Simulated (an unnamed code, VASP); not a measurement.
# ZrPbSO2: VASP beside the unnamed code, part 2 of 3

Aim: how closely do two programs agree when they are given the same cell, functional and k mesh? The cell is generated by rule, not measured, and may not be a known phase. The cell is taken from a series of runs on this material, whose earlier steps may have relaxed, scaled, displaced or heated it; both programs get it as it stands.

VASP 6.6.1 and the unnamed code.

So far: Set-up; VASP: zone-centre phonons, PBEsol.

### 2. VASP: zone-centre phonons, PBEsol (continued)

Level of this step: PBEsol; plane waves and PAW (Zr_sv, Pb_d, O, S); invented cell (VASP).

From OUTCAR (step 2):

```text
ion  position               nearest neighbor table
   1  0.000  0.000  0.987-   3 2.06   4 2.06   4 2.06   3 2.06   5 2.46   5 3.20   2 3.57   2 3.57
                             2 3.57   2 3.57
   2  0.500  0.500  0.603-   3 2.60   4 2.60   3 2.60   4 2.60   5 3.01   5 3.01   5 3.01   5 3.01
                             1 3.57   1 3.57   1 3.57   1 3.57
   3  0.500  0.000  0.897-   1 2.06   1 2.06   2 2.60   2 2.60
   4  0.000  0.500  0.897-   1 2.06   1 2.06   2 2.60   2 2.60
   5  0.000  0.000  0.420-   1 2.46   2 3.01   2 3.01   2 3.01   2 3.01   1 3.20

  LATTYP: Found a simple tetragonal cell.
 ALAT       =     3.9986024432
 C/A-ratio  =     1.4155432448

 Subroutine GETGRP returns: Found  8 space group operations
 (whereof  8 operations were pure point group operations)

The static configuration has the point symmetry C_4v.

 Found     30 irreducible k-points:

   k-points           NKPTS =     30   k-points in BZ     NKDIM =     30   number of bands    NBANDS=     28

   dimension x,y,z NGX =    32 NGY =   32 NGZ =   48
   dimension x,y,z NGXF=    64 NGYF=   64 NGZF=   96

   ENCUT  =  600.0 eV  44.10 Ry    6.64 a.u.   7.99  7.99 11.30*2*pi/ulx,y,z

   NELECT =      44.0000    total number of electrons

 k-points in reciprocal lattice and weights: Automatic mesh
   0.00000000  0.00000000  0.00000000       0.007
   0.16666667  0.00000000  0.00000000       0.028
   0.33333333  0.00000000  0.00000000       0.028
   0.50000000  0.00000000  0.00000000       0.014
   0.16666667  0.16666667  0.00000000       0.028
   0.33333333  0.16666667  0.00000000       0.056
   0.50000000  0.16666667  0.00000000       0.028
   0.33333333  0.33333333  0.00000000       0.028
   0.50000000  0.33333333  0.00000000       0.028
[...]
0.50000000  0.33333333  0.50000000       0.028
   0.50000000  0.50000000  0.50000000       0.007

 average (electrostatic) potential at core
       1 -77.9315       2 -90.8105       3 -69.2099       4 -69.2099       5 -84.9619

  Total        0.1878950      0.1878950      0.0115343      0.0000000     -0.0000000      0.0000000
  in kB        3.3264273      3.3264273      0.2041997      0.0000000     -0.0000000      0.0000000
  external PRESSURE =       2.2856847 kB  Pullay stress =       0.0000000 kB

  energy-cutoff  :      600.00
  volume of cell :       90.50
      direct lattice vectors                 reciprocal lattice vectors
[...]
2     0.00000    -5.01011     0.00000
    3     0.00000     0.00000    -2.35124
 ion    5
    1    -2.41045     0.00000     0.00000
    2     0.00000    -2.41045     0.00000
    3     0.00000     0.00000    -3.63233

 Eigenvectors and eigenvalues of the dynamical matrix
 ----------------------------------------------------

   1 f  =   14.918784 THz    93.737487 2PiTHz  497.637084 cm-1    61.699107 meV
             X         Y         Z           dx          dy          dz
      0.000000  0.000000  5.584006     0.207699    0.061490    0.000000
      1.999301  1.999301  3.412228     0.016055    0.004753    0.000000
      1.999301  0.000000  5.074899    -0.879777    0.094546    0.000000
      0.000000  1.999301  5.074899     0.319356   -0.260461   -0.000000
      0.000000  0.000000  2.379591     0.004885    0.001446    0.000000

   2 f  =   14.918784 THz    93.737487 2PiTHz  497.637084 cm-1    61.699107 meV
             X         Y         Z           dx          dy          dz
      0.000000  0.000000  5.584006    -0.061490    0.207699   -0.000000
      1.999301  1.999301  3.412228    -0.004753    0.016055   -0.000000
      1.999301  0.000000  5.074899     0.260461    0.319356   -0.000000
      0.000000  1.999301  5.074899    -0.094546   -0.879777    0.000000
      0.000000  0.000000  2.379591    -0.001446    0.004885    0.000000

   3 f  =   11.186464 THz    70.286624 2PiTHz  373.140260 cm-1    46.263475 meV
             X         Y         Z           dx          dy          dz
      0.000000  0.000000  5.584006    -0.000000    0.000000   -0.002662
      1.999301  1.999301  3.412228    -0.000000    0.000000    0.050819
      1.999301  0.000000  5.074899    -0.000000    0.000000   -0.541329
      0.000000  1.999301  5.074899    -0.000000    0.000000   -0.541329
      0.000000  0.000000  2.379591     0.000000   -0.000000    0.641355

   4 f  =    8.831186 THz    55.487975 2PiTHz  294.576643 cm-1    36.522832 meV
             X         Y         Z           dx          dy          dz
      0.000000  0.000000  5.584006     0.000000   -0.000000    0.684927
      1.999301  1.999301  3.412228    -0.000000    0.000000   -0.051407
      1.999301  0.000000  5.074899    -0.000000    0.000000   -0.332435
      0.000000  1.999301  5.074899    -0.000000    0.000000   -0.332435
      0.000000  0.000000  2.379591     0.000000   -0.000000   -0.554262

   5 f  =    7.560704 THz    47.505303 2PiTHz  252.197934 cm-1    31.268545 meV
             X         Y         Z           dx          dy          dz
      0.000000  0.000000  5.584006     0.000000    0.000000    0.000000
      1.999301  1.999301  3.412228     0.000000    0.000000   -0.000000
      1.999301  0.000000  5.074899    -0.000000   -0.000000    0.707107
      0.000000  1.999301  5.074899    -0.000000   -0.000000   -0.707107
      0.000000  0.000000  2.379591     0.000000    0.000000    0.000000

   6 f  =    6.918790 THz    43.472039 2PiTHz  230.785987 cm-1    28.613803 meV
             X         Y         Z           dx          dy          dz
      0.000000  0.000000  5.584006    -0.308385   -0.240636   -0.000000
      1.999301  1.999301  3.412228     0.045555    0.035547   -0.000000
      1.999301  0.000000  5.074899     0.172300    0.527420    0.000000
      0.000000  1.999301  5.074899     0.675910    0.134448   -0.000000
      0.000000  0.000000  2.379591    -0.194500   -0.151771   -0.000000

   7 f  =    6.918790 THz    43.472039 2PiTHz  230.785987 cm-1    28.613803 meV
             X         Y         Z           dx          dy          dz
      0.000000  0.000000  5.584006    -0.240636    0.308385    0.000000
      1.999301  1.999301  3.412228     0.035547   -0.045555   -0.000000
      1.999301  0.000000  5.074899     0.134448   -0.675910   -0.000000
      0.000000  1.999301  5.074899     0.527420   -0.172300    0.000000
      0.000000  0.000000  2.379591    -0.151771    0.194500    0.000000

   8 f  =    4.645735 THz    29.190012 2PiTHz  154.965029 cm-1    19.213206 meV
             X         Y         Z           dx          dy          dz
      0.000000  0.000000  5.584006     0.394450   -0.138618    0.000000
      1.999301  1.999301  3.412228     0.078117   -0.027452   -0.000000
      1.999301  0.000000  5.074899     0.059278    0.029591   -0.000000
      0.000000  1.999301  5.074899    -0.084204   -0.020832    0.000000
      0.000000  0.000000  2.379591    -0.847220    0.297730   -0.000000

   9 f  =    4.645735 THz    29.190012 2PiTHz  154.965029 cm-1    19.213206 meV
             X         Y         Z           dx          dy          dz
      0.000000  0.000000  5.584006     0.138618    0.394450   -0.000000
      1.999301  1.999301  3.412228     0.027452    0.078117    0.000000
      1.999301  0.000000  5.074899     0.020832   -0.084204   -0.000000
      0.000000  1.999301  5.074899    -0.029591    0.059278   -0.000000
      0.000000  0.000000  2.379591    -0.297730   -0.847220   -0.000000

  10 f  =    3.965788 THz    24.917780 2PiTHz  132.284444 cm-1    16.401173 meV
             X         Y         Z           dx          dy          dz
      0.000000  0.000000  5.584006     0.000000    0.000000    0.528320
      1.999301  1.999301  3.412228     0.000000    0.000000   -0.650844
      1.999301  0.000000  5.074899     0.000000    0.000000    0.228376
      0.000000  1.999301  5.074899     0.000000    0.000000    0.228376
      0.000000  0.000000  2.379591    -0.000000   -0.000000    0.439282

  11 f  =    2.415058 THz    15.174259 2PiTHz   80.557674 cm-1     9.987874 meV
             X         Y         Z           dx          dy          dz
      0.000000  0.000000  5.584006    -0.511661   -0.333239   -0.000000
      1.999301  1.999301  3.412228     0.542314    0.353203   -0.000000
      1.999301  0.000000  5.074899    -0.208959   -0.174186   -0.000000
      0.000000  1.999301  5.074899    -0.267449   -0.136093   -0.000000
      0.000000  0.000000  2.379591    -0.176256   -0.114793   -0.000000

  12 f  =    2.415058 THz    15.174259 2PiTHz   80.557674 cm-1     9.987874 meV
             X         Y         Z           dx          dy          dz
      0.000000  0.000000  5.584006     0.333239   -0.511661   -0.000000
      1.999301  1.999301  3.412228    -0.353203    0.542314   -0.000000
      1.999301  0.000000  5.074899     0.136093   -0.267449   -0.000000
      0.000000  1.999301  5.074899     0.174186   -0.208959   -0.000000
      0.000000  0.000000  2.379591     0.114793   -0.176256    0.000000

  13 f/i=    0.002943 THz     0.018494 2PiTHz    0.098182 cm-1     0.012173 meV
             X         Y         Z           dx          dy          dz
      0.000000  0.000000  5.584006     0.347763   -0.362606   -0.000000
      1.999301  1.999301  3.412228     0.522891   -0.545209   -0.000000
      1.999301  0.000000  5.074899     0.145616   -0.151753   -0.000000
      0.000000  1.999301  5.074899     0.145541   -0.151831   -0.000000
      0.000000  0.000000  2.379591     0.205848   -0.214634   -0.000000

  14 f/i=    0.002943 THz     0.018494 2PiTHz    0.098182 cm-1     0.012173 meV
             X         Y         Z           dx          dy          dz
      0.000000  0.000000  5.584006     0.362606    0.347763    0.000000
      1.999301  1.999301  3.412228     0.545209    0.522891    0.000000
      1.999301  0.000000  5.074899     0.151831    0.145541    0.000000
      0.000000  1.999301  5.074899     0.151753    0.145616    0.000000
      0.000000  0.000000  2.379591     0.214634    0.205848    0.000000

  15 f/i=    0.004890 THz     0.030724 2PiTHz    0.163107 cm-1     0.020223 meV
             X         Y         Z           dx          dy          dz
      0.000000  0.000000  5.584006     0.000000    0.000000   -0.501744
      1.999301  1.999301  3.412228     0.000000    0.000000   -0.755762
      1.999301  0.000000  5.074899     0.000000    0.000000   -0.210460
      0.000000  1.999301  5.074899     0.000000    0.000000   -0.210460
      0.000000  0.000000  2.379591     0.000000    0.000000   -0.297472

 MACROSCOPIC STATIC DIELECTRIC TENSOR IONIC CONTRIBUTION
 ------------------------------------------------------
          35.133246     0.000000    -0.000000
           0.000000    35.133246     0.000000
          -0.000000     0.000000    12.534903
 ------------------------------------------------------

 ELASTIC MODULI CONTR FROM IONIC RELAXATION (kBar)
 Direction    XX          YY          ZZ          XY          YZ          ZX
 --------------------------------------------------------------------------------
 XX        -538.3294   -121.9966     79.0786      0.0000     -0.0000      0.0000
 YY        -121.9966   -538.3294     79.0786      0.0000      0.0000     -0.0000
 ZZ          79.0786     79.0786   -727.5627      0.0000     -0.0000     -0.0000
 XY           0.0000      0.0000      0.0000      0.0000      0.0000      0.0000
 YZ          -0.0000      0.0000     -0.0000      0.0000   -167.8421     -0.0000
 ZX           0.0000     -0.0000     -0.0000      0.0000     -0.0000   -202.5575
 --------------------------------------------------------------------------------

 PIEZOELECTRIC TENSOR IONIC CONTR  for field in x, y, z        (C/m^2)
          XX          YY          ZZ          XY          YZ          ZX
  --------------------------------------------------------------------------------
  x     0.00000     0.00000    -0.00000     0.00000     0.00000     0.79583
  y    -0.00000    -0.00000     0.00000     0.00000     0.54121    -0.00000
  z    -0.67769    -0.67769     2.27939     0.00000     0.00000    -0.00000
```

[end of part 2 of 3]

[Lines on the potential files, build, host, timing and source positions are cut from VASP's logs without a mark.]

[Logs are printed without paths, hosts, clocks, repeated set-up lines and the standing remarks that a program may print on its own settings, such as how far it seeks lower states.]

[Hosts, paths, dates, database ids (printed as entryN), source tags and the programs' standing remarks are cut or masked in the printed files.]

[VASP runs that did not converge can be left out without a line of their own.]
